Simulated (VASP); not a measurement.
Level of theory: PBE GGA, VASP's PBE PAW potentials (set 64) (plane waves; VASP).

Gaps are without spin-orbit coupling.

Q: Order these crystals by band gap, smallest first (cubic LaAlO3 is held at a = 3.81 Å, the others are relaxed): LaAlO3, Pm-3m (221); Li3N, P6/mmm (191); GeO2, P3_221 (154); CsCl, Pm-3m (221).

A: Li3N, P6/mmm (191) (1.07 eV), GeO2, P3_221 (154) (3.22 eV), LaAlO3, Pm-3m (221) (3.49 eV), CsCl, Pm-3m (221) (4.99 eV)
